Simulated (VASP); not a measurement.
Method: optB88-vdW, VASP's PBE PAW potentials (set 64) (plane waves; VASP 6.6.1).

The input files of a VASP run:

**INCAR**
```
! general
SYSTEM  =ZnF2
PREC    =Accurate
ENCUT   =520   ! plane-wave cut-off (eV)
LREAL   =.FALSE.
LASPH   =.TRUE.   ! aspherical one-centre terms

! electronic loop
EDIFF   =1E-7   ! SCF stop (eV)
NELM    =100
ALGO    =Normal
LMAXMIX =4   ! l cut-off of mixed one-centre charges

! smearing
ISMEAR  =0   ! Gaussian
SIGMA   =0.05   ! width (eV)

! functional
GGA     =BO
LUSE_VDW=.TRUE.
AGGAC   =0.0
PARAM1  =0.1833333333
PARAM2  =0.22

! ions
IBRION  =2   ! conjugate gradients
NSW     =30
ISIF    =4   ! ions and shape, fixed volume
EDIFFG  =-0.01

! output
LWAVE   =.FALSE.
LCHARG  =.FALSE.
```

### KPOINTS
```
Automatic mesh
0
Gamma
5 5 7
0 0 0
```

File POSCAR:
```
ZnF2
1
    4.8397964586     0.0000000000     0.0000000000
    0.0000000000     4.8397964586     0.0000000000
    0.0000000000     0.0000000000     3.2325264883
Zn F
2 4
Direct
  0.0000000000   0.0000000000   0.0000000000
  0.5000000000   0.5000000000   0.5000000000
  0.3029361458   0.3029361458   0.0000000000
  0.8029361458   0.1970638542   0.5000000000
  0.1970638542   0.8029361458   0.5000000000
  0.6970638542   0.6970638542   0.0000000000
```

POTCAR, in this order: Zn F (PBE.64 set). Program: vasp_std.

Q: What does the run give for the energy per atom (σ→0)?

A: 
```json
{
  "energy per atom (σ→0)": "-1.609 eV/atom"
}
```

### OSZICAR
```
...
       N       E                     dE             d eps       ncg     rms          rms(c)
DAV:   1    -0.965417097032E+01   -0.14888E-03   -0.30529E-01  1488   0.421E+00    0.271E-01
DAV:   2    -0.965457863253E+01   -0.40766E-03   -0.12286E-02  1775   0.918E-01    0.155E-01
DAV:   3    -0.965418495454E+01    0.39368E-03   -0.26342E-04  2069   0.225E-01    0.527E-02
DAV:   4    -0.965415059305E+01    0.34361E-04   -0.15440E-04  1977   0.121E-01    0.974E-03
DAV:   5    -0.965415247562E+01   -0.18826E-05   -0.28364E-05  1558   0.457E-02    0.537E-03
DAV:   6    -0.965415249922E+01   -0.23591E-07   -0.71092E-07  2103   0.102E-02
   4 F= -.96541525E+01 E0= -.96541525E+01  d E =-.443444E-02
```

The compound is ZnF2 in the rutile structure. This cell is one point of a volume scan, at 1.06 of the reference volume. Symmetry was kept, so distortions that lower it aren't found.
